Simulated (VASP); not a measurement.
These are PBE GGA, VASP's PBE PAW potentials (set 64) (plane waves; VASP) values and carry that method's errors.

VASP ran on this input.

**POSCAR**
```
NbC
1
    0.0000000000     2.2350000000     2.2350000000
    2.2350000000     0.0000000000     2.2350000000
    2.2350000000     2.2350000000     0.0000000000
Nb C
1 1
Direct
  0.0082740000   0.0091960000  -0.0037720000
  0.4917260000   0.4908040000   0.5037720000
```

File KPOINTS:
```
K-points
0
G
17 17 17
0 0 0
```

**INCAR**
```
ALGO = Normal
EDIFF = 1E-6
ENCUT = 400
GGA = PE
ISIF = 2
ISMEAR = -1
LASPH = T
LCHARG = F
LMAXMIX = 4
LREAL = F
LWAVE = F
NELM = 100
PREC = Accurate
SIGMA = 0.05
SYSTEM = NbC
```

POTCAR, in this order: Nb_sv C (PBE.64 set). Program: vasp_std.

At this cut-off the stress carries a Pulay error, which pulls relaxed volumes low.

Q: Estimate the energy per atom (σ→0), pressure, band gap (on the k-mesh).

A: 
```json
{
  "energy per atom (σ→0)": "-10.255 eV/atom",
  "band gap (on the k-mesh)": "none (metal, semimetal or under 0.01 eV)",
  "pressure": "22.5 kbar"
}
```

**OSZICAR**
```
...
DAV:   7    -0.205167679593E+02    0.11397E+00   -0.76719E-01 78540   0.873E+00    0.238E+00
DAV:   8    -0.205143532589E+02    0.24147E-02   -0.11373E-01 79140   0.339E+00    0.545E-01
DAV:   9    -0.205126447526E+02    0.17085E-02   -0.17492E-02 84552   0.970E-01    0.289E-01
DAV:  10    -0.205128505366E+02   -0.20578E-03   -0.11481E-03 78496   0.467E-01    0.692E-02
DAV:  11    -0.205128000037E+02    0.50533E-04   -0.31323E-04 74220   0.120E-01    0.237E-02
DAV:  12    -0.205127983628E+02    0.16409E-05   -0.16762E-05 81808   0.573E-02    0.570E-03
DAV:  13    -0.205127980374E+02    0.32542E-06   -0.35104E-07 45984   0.644E-03
   1 F= -.20512798E+02 E0= -.20510019E+02  d E =-.555820E-02
```

The structure is a typed NbC crystal (Fm-3m). The cell was not relaxed at this level, atoms are displaced from their ideal sites. The electron count is odd and the run is not spin-polarised, which forces a metal.
